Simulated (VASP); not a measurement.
Runs of VASP 6.6.1 on CdHgBr3. All rows change the cell; the cell of one of them follows. Symmetry: Pm-3m, No. 221, cubic system. The conventional cell has a = 5.546 Å, b = 5.546 Å, c = 5.546 Å, α = 90.00°, β = 90.00°, γ = 90.00°. Cd (site symmetry m-3m) is surrounded by 12 Br at 3.92 Å. Hg (site symmetry m-3m) is surrounded by 6 Br at 2.77 Å. Br (site symmetry 4/mmm) is surrounded by 2 Hg at 2.77 Å. The cell was built by a generator and needn't be a form met in nature.

```tsv
task	cell	k mesh	cutoff (eV)	gap on the mesh (eV)	pressure (GPa)	relaxed volume (Å³/atom)
single point	species swapped into the PrAlO3 type (Pm-3m, No. 221)	8 × 8 × 8	520	none	0.1	-
relaxation of cell and atoms	relaxed from: species swapped into the PrAlO3 type (Pm-3m, No. 221)	4 × 4 × 4	600	none	0.0	34.20
single point	species swapped into the PrAlO3 type (Pm-3m, No. 221)	4 × 4 × 4	520	none	16.9	-
relaxation of cell and atoms	relaxed from: species swapped into the PrAlO3 type (Pm-3m, No. 221)	8 × 8 × 8	600	none	0.0	(a)
```

Alike in all rows: level PBE; potentials or basis VASP PAW PBE potentials, release 64 (Cd, Hg, Br); no spin polarisation; smearing gaussian 0.1 eV.

Problem. Fill in the values left out.

Solution. (a) 34.33.

Caveats: an odd number of electrons without spin polarisation forces a metal; a magnetic or distorted state may lie lower; the volume moved by over 15 % at a fixed basis, so the end points are rough (some runs); so large a pressure means that the cell lies far from this level's equilibrium, or that cutoff or potentials fall short (some runs).

A k mesh can miss the band edges, and the runs leave out spin-orbit coupling on Br, Cd, Hg.

A gap of «none» marks a metal or a gap under the smearing width.

Wall time of the runs with 5 atoms in the input: PBE single point (2 runs), 55 to 94 s each; PBE cell relaxation (2 runs), 2.7 to 3.2 min each. They ran on one MPI rank of Intel Xeon 6975P-C (Granite Rapids) or Intel Xeon Platinum 8488C (Sapphire Rapids). Launch command: `mpirun -np 1 vasp_std > vasp.out`. The times give a sense of scale, and aren't a controlled comparison. The hosts were shared, so the times are rough.
